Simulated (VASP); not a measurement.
Output of a VASP run:

### OUTCAR
```
 ion  position               nearest neighbor table
   1  0.000  0.000  0.000-   2 2.12   2 2.12   2 2.12   2 2.12   2 2.12   2 2.12
   2  0.500  0.500  0.500-   1 2.12   1 2.12   1 2.12   1 2.12   1 2.12   1 2.12
  LATTYP: Found a body centered orthorhombic cell.
 ALAT       =     2.9729763972
 B/A-ratio  =     1.0202020202
 C/A-ratio  =     1.4284985478
 Subroutine PRICEL returns:
 Original cell was already a primitive cell.
 Subroutine GETGRP returns: Found  8 space group operations
The static configuration has the point symmetry D_2h.
The dynamic configuration has the point symmetry D_2h.
 Subroutine INISYM returns: Found  8 space group operations
 Subroutine IBZKPT returns following result:
 Found    171 irreducible k-points:

 Following reciprocal coordinates:
            Coordinates               Weight
  0.000000  0.000000  0.000000      1.000000
  0.100000 -0.000000  0.000000      4.000000
  0.200000 -0.000000  0.000000      4.000000
  0.300000  0.000000  0.000000      4.000000
  0.400000 -0.000000  0.000000      4.000000
  0.500000  0.000000  0.000000      2.000000
  0.100000  0.100000  0.000000      2.000000
  0.200000  0.100000  0.000000      4.000000
  0.300000  0.100000  0.000000      4.000000
  0.400000  0.100000  0.000000      4.000000
  0.500000  0.100000  0.000000      4.000000
 -0.400000  0.100000  0.000000      4.000000
 -0.300000  0.100000  0.000000      4.000000
 -0.200000  0.100000  0.000000      4.000000
 -0.100000  0.100000  0.000000      2.000000
  0.200000  0.200000  0.000000      2.000000
  0.300000  0.200000  0.000000      4.000000
  0.400000  0.200000  0.000000      4.000000
  0.500000  0.200000  0.000000      4.000000
 -0.400000  0.200000  0.000000      4.000000
 -0.300000  0.200000  0.000000      4.000000
 -0.200000  0.200000  0.000000      2.000000
  0.300000  0.300000  0.000000      2.000000
  0.400000  0.300000  0.000000      4.000000
  0.500000  0.300000  0.000000      4.000000
 -0.400000  0.300000  0.000000      4.000000
 -0.300000  0.300000  0.000000      2.000000
  0.400000  0.400000  0.000000      2.000000
  0.500000  0.400000  0.000000      4.000000
 -0.400000  0.400000  0.000000      2.000000
  0.500000  0.500000  0.000000      1.000000
  0.000000  0.000000  0.100000      4.000000
  0.100000  0.000000  0.100000      4.000000
  0.200000  0.000000  0.100000      8.000000
  0.300000  0.000000  0.100000      8.000000
  0.400000  0.000000  0.100000      8.000000
  0.500000 -0.000000  0.100000      8.000000
 -0.400000  0.000000  0.100000      8.000000
 -0.300000  0.000000  0.100000      8.000000
 -0.200000  0.000000  0.100000      8.000000
   k-points           NKPTS =    171   k-points in BZ     NKDIM =    171   number of bands    NBANDS=      8
   number of dos      NEDOS =    301   number of ions     NIONS =      2
   total plane-waves  NPLWV =  13824
   dimension x,y,z NGX =    24 NGY =   24 NGZ =   24
   dimension x,y,z NGXF=    48 NGYF=   48 NGZF=   48
   ions per type =               1   1
   PREC   = accura    normal or accurate (medium, high low for compatibility)
   ISTART =      0    job   : 0-new  1-cont  2-samecut
   ICHARG =      2    charge: 1-file 2-atom 10-const
   ISPIN  =      1    spin polarized calculation?
   LNONCOLLINEAR =      F non collinear calculations
   LSORBIT =      F    spin-orbit coupling
   INIWAV =      1    electr: 0-lowe 1-rand  2-diag
   ENCUT  =  600.0 eV  44.10 Ry    6.64 a.u.   6.00  6.00  5.94*2*pi/ulx,y,z
   NELM   =    100;   NELMIN=  2; NELMDL= -5     # of ELM steps
   EDIFF  = 0.1E-06   stopping-criterion for ELM
   LREAL  =      F    real-space projection
   NLSPLINE    = F    spline interpolate recip. space projectors
   LMAXMIX     =    2 max onsite mixed and CHGCAR
   VOSKOWN=      0    Vosko Wilk Nusair interpolation
   EDIFFG = -.1E-01   stopping-criterion for IOM
   NSW    =     30    number of steps for IOM
...
```

**OSZICAR**
```
       N       E                     dE             d eps       ncg     rms          rms(c)
DAV:   1     0.160401912977E+02    0.16040E+02   -0.51795E+03  3160   0.100E+03
DAV:   2    -0.130136256291E+02   -0.29054E+02   -0.27652E+02  3312   0.149E+02
DAV:   3    -0.134664422203E+02   -0.45282E+00   -0.45282E+00  3552   0.211E+01
DAV:   4    -0.134672087969E+02   -0.76658E-03   -0.76658E-03  3720   0.823E-01
DAV:   5    -0.134672095980E+02   -0.80103E-06   -0.80103E-06  3592   0.182E-02    0.719E+00
DAV:   6    -0.119335350247E+02    0.15337E+01   -0.10257E+01  2736   0.225E+01    0.232E+00
DAV:   7    -0.119174254219E+02    0.16110E-01   -0.53151E-02  2888   0.277E+00    0.132E+00
DAV:   8    -0.119115814377E+02    0.58440E-02   -0.26428E-02  2784   0.247E+00    0.166E-01
DAV:   9    -0.119114590660E+02    0.12237E-03   -0.48593E-04  4152   0.200E-01    0.747E-02
DAV:  10    -0.119115659046E+02   -0.10684E-03   -0.13611E-04  2808   0.126E-01    0.544E-03
DAV:  11    -0.119115660088E+02   -0.10422E-06   -0.10598E-06  4120   0.944E-03    0.314E-03
DAV:  12    -0.119115659041E+02    0.10465E-06   -0.45633E-07  2912   0.626E-03    0.332E-04
DAV:  13    -0.119115659033E+02    0.79541E-09   -0.47793E-09  1760   0.857E-04
   1 F= -.11911566E+02 E0= -.11911566E+02  d E =-.119116E+02
```

### OUTCAR
```
------------------------ aborting loop because EDIFF is reached ----------------------------------------
  FORCE on cell =-STRESS in cart. coord.  units (eV):
  Direction    XX          YY          ZZ          XY          YZ          ZX
  --------------------------------------------------------------------------------------
  Total       -0.0229105     -0.0229105     -0.0327921      0.3426562      0.0000000      0.0000000
  in kB       -1.9170541     -1.9170541     -2.7439096     28.6720580      0.0000000      0.0000000
  external PRESSURE =      -2.1926726 kB  Pullay stress =       0.0000000 kB
  volume of cell :       19.15
      direct lattice vectors                 reciprocal lattice vectors
    -0.021234462  2.123446233  2.123446233    -0.233134938  0.233134938  0.235466287
     2.123446233 -0.021234462  2.123446233     0.233134938 -0.233134938  0.235466287
     2.102211771  2.102211771  0.000000000     0.237844734  0.237844734 -0.235466287
  FREE ENERGIE OF THE ION-ELECTRON SYSTEM (eV)
  ---------------------------------------------------
  free  energy   TOTEN  =       -11.9115659033 eV

  energy  without entropy=      -11.9115659033  energy(sigma->0) =      -11.91156590

 reached required accuracy - stopping structural energy minimisation
```
(Selected blocks of OUTCAR.)

### POSCAR
```
MgO
1
   -0.0212344623     2.1234462331     2.1234462331
    2.1234462331    -0.0212344623     2.1234462331
    2.1022117708     2.1022117708     0.0000000000
Mg O
1 1
Direct
  0.0000000000   0.0000000000   0.0000000000
  0.5000000000   0.5000000000   0.5000000000
```

**Question.** Write an INCAR and KPOINTS that could have produced this output.

**Answer.** One answer among several that fit: the input of the run itself, PBE GGA, plane waves, VASP's PBE PAW potentials (set 64).

### INCAR
```
ALGO=Normal
EDIFF=1E-7
EDIFFG=-0.01
ENCUT=600
GGA=PE
IBRION=2
ISIF=2
ISMEAR=0
LASPH=.TRUE.
LCHARG=.FALSE.
LREAL=.FALSE.
LWAVE=.FALSE.
NELM=100
NSW=30
PREC=Accurate
SIGMA=0.05
SYSTEM=MgO
```

**KPOINTS**
```
Automatic
0
gamma
10 10 10
```

POTCAR, in this order: Mg O (PBE.64 set). Program: vasp_std.

The compound is MgO in the rock salt structure. This cell was strained or had an atom moved on purpose.
